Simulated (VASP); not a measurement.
# Mg8AsS6 (a cell with a defect) in VASP: settings compared, part 2 of 2

VASP 6.6.1. Earlier steps stand in the parts before.

### 4 Single point, PBEsol

File INCAR:

```
SYSTEM = Mg8AsS6
PREC = Accurate
ENCUT = 520
EDIFF = 1E-6
ISMEAR = 0
SIGMA = 0.01
LREAL = Auto
LASPH = .True.
NELM = 60
ALGO = Normal
ISIF = 2
LWAVE = .False.
LCHARG = .False.
GGA = PS
NBANDS = 42
NELECT = 56.0
```

File KPOINTS:

```
Automatic mesh
0
Gamma
  2 2 2
  0.5 0.5 0.5
```

File POSCAR:

```
Mg8AsS6
1.0
   10.3639610000      0.0000000000      0.0000000000
    0.0000000000      5.1819800000      0.0000000000
    0.0000000000      0.0000000000      5.1819800000
S As Mg
6 1 8
Direct
    0.7515210000      0.9957020000      0.0069670000
    0.0059260000      0.5000260000      0.0066720000
    0.9788780000      0.0118540000      0.4751670000
    0.5032980000      0.0132810000      0.5458620000
    0.2467730000      0.5432910000      0.4941050000
    0.7375170000      0.5032110000      0.5306720000
    0.5072410000      0.4762010000      0.0020890000
    0.9973660000      0.0048900000      0.9900040000
    0.5139140000      0.9670660000      0.9863780000
    0.2680030000      0.5082130000      0.0120570000
    0.7661080000      0.4981620000      0.9980980000
    0.2445370000      0.0138810000      0.5125970000
    0.7626380000      0.0108220000      0.5137970000
    0.9838630000      0.4953390000      0.5034290000
    0.4953350000      0.5250870000      0.4973570000
```

On the command line:

```bash
> cat potpaw_PBE.64/S/POTCAR potpaw_PBE.64/As/POTCAR potpaw_PBE.64/Mg/POTCAR > POTCAR
> mpirun -np 1 vasp_std > vasp.out
```

Wall time 81 s (1 thread of AMD EPYC 7R43 (Zen 3), shared host); peak memory 0.29 GiB.

The run converged. Its results:

```yaml
Free_energy: -65.5075 eV
Largest_force: 3.128 eV/Å
```

Forces in eV/Å, atoms in the order of the input:
```
S    0.625  0.035  0.240
S    1.067  0.105 -0.280
S    3.070 -0.270  0.536
S   -0.898  0.068 -1.673
S   -0.818 -0.677  0.434
S    1.065  0.149 -0.835
As  -0.798 -0.114  0.078
Mg  -0.862 -0.122 -0.135
Mg   0.116  0.307  1.228
Mg  -0.530  0.053 -0.259
Mg  -0.530 -0.016  0.546
Mg   0.535  0.422 -0.065
Mg  -2.273 -0.123 -0.019
Mg   0.023  0.374  0.016
Mg   0.206 -0.192  0.188
```

Levels at points of the mesh, in eV from the Fermi level:
```csv
k point,band 24,band 25,band 26,band 27,band 28,band 29,band 30,band 31,band 32,band 33
"(0.25, 0.25, 0.25)",-1.76,-1.42,-1.16,-0.89,-0.13,0.16,1.92,2.68,2.86,3.32
```

Caveat: the k points lie up to 0.61 Å⁻¹ apart; the cell carries a net charge on a neutralising background, which shifts energy and pressure; the cell is charged against a uniform background, so pressure and absolute levels hang on convention; the PAW data sets were made with another functional, which shifts forces and pressure a little.

### 5 Single point, RPBE

File INCAR:

```
ALGO = Normal
EDIFF = 1E-6
ENCUT = 520
GGA = RP
ISIF = 2
ISMEAR = -1
LASPH = T
LCHARG = T
LELF = T
LREAL = Auto
LVHAR = T
LWAVE = F
NBANDS = 42
NELECT = 56.0
NELM = 100
PREC = Accurate
SIGMA = 0.05
```

KPOINTS is that of step 4.

POSCAR is that of step 4.

On the command line:

```bash
> cat potpaw_PBE.64/S/POTCAR potpaw_PBE.64/As/POTCAR potpaw_PBE.64/Mg/POTCAR > POTCAR
> mpirun -np 1 vasp_std > vasp.out
```

Run time: 92 s. Hardware: 1 thread of AMD EPYC 7R43 (Zen 3), shared host; peak memory 0.3 GiB.

The run converged. Its results:

| Property | Result |
| --- | --- |
| Free energy | -57.2259 eV |
| Largest force | 3.299 eV/Å |

Forces in eV/Å, atoms in the order of the input:
```
S    0.635  0.035  0.267
S    1.131  0.115 -0.302
S    3.236 -0.284  0.575
S   -1.020  0.102 -1.802
S   -0.823 -0.718  0.436
S    1.078  0.159 -0.905
As  -0.801 -0.155  0.141
Mg  -0.777 -0.126 -0.154
Mg   0.048  0.322  1.310
Mg  -0.603  0.044 -0.276
Mg  -0.531 -0.017  0.579
Mg   0.523  0.464 -0.049
Mg  -2.330 -0.131 -0.024
Mg   0.043  0.388  0.022
Mg   0.190 -0.198  0.181
```

Levels at points of the mesh, in eV from the Fermi level:
```csv
k point,band 25,band 26,band 27,band 28,band 29,band 30,band 31,band 32
"(0.25, 0.25, 0.25)",-1.49,-1.21,-0.95,-0.20,0.13,1.96,2.73,2.91
```

Caveat: the k points lie up to 0.61 Å⁻¹ apart; the cell carries a net charge on a neutralising background, which shifts energy and pressure; the cell is charged against a uniform background, so pressure and absolute levels hang on convention; the PAW data sets were made with another functional, which shifts forces and pressure a little.

### 6 Single point, PBE

File INCAR:

```
SYSTEM = Mg8AsS6
  PREC = Accurate
  ENCUT = 520
  EDIFF = 1E-7
  ISMEAR = -1
  SIGMA = 0.05
  LREAL = Auto
  LASPH = .TRUE.
  NELM = 100
  ALGO = Normal
  ISIF = 2
  LWAVE = .FALSE.
  LCHARG = .FALSE.
  GGA = PE
  NELECT = 56.0
  NBANDS = 42
```

KPOINTS is that of step 5.

POSCAR is that of step 5.

Potentials or basis: VASP PAW PBE potentials, release 64 (S, As, Mg).

On the command line:

```bash
> cat potpaw_PBE.64/S/POTCAR potpaw_PBE.64/As/POTCAR potpaw_PBE.64/Mg/POTCAR > POTCAR
> mpirun -np 1 vasp_std > vasp.out
```

It took 1.7 min on 1 thread of AMD EPYC 7R43 (Zen 3), shared host; peak memory 0.29 GiB.

The run converged. Its results:

| Quantity | Value |
| --- | --- |
| Free energy | -61.1798 eV |
| Largest force | 3.202 eV/Å |

Forces on the atoms (eV/Å):
```
S    0.629  0.034  0.252
S    1.084  0.109 -0.293
S    3.141 -0.269  0.558
S   -0.989  0.090 -1.737
S   -0.799 -0.691  0.419
S    1.065  0.153 -0.869
As  -0.791 -0.139  0.135
Mg  -0.818 -0.122 -0.139
Mg   0.099  0.315  1.253
Mg  -0.574  0.046 -0.259
Mg  -0.518 -0.015  0.551
Mg   0.516  0.433 -0.050
Mg  -2.275 -0.125 -0.020
Mg   0.031  0.375  0.017
Mg   0.199 -0.192  0.181
```

Levels at points of the mesh, in eV from the Fermi level:
| k point | band 26 | band 27 | band 28 | band 29 | band 30 | band 31 |
| --- | --- | --- | --- | --- | --- | --- |
| (0.25, 0.25, 0.25) | -1.22 | -0.95 | -0.20 | 0.13 | 1.90 | 2.67 |

Caveat: the k points lie up to 0.61 Å⁻¹ apart; the cell carries a net charge on a neutralising background, which shifts energy and pressure; the cell is charged against a uniform background, so pressure and absolute levels hang on convention.
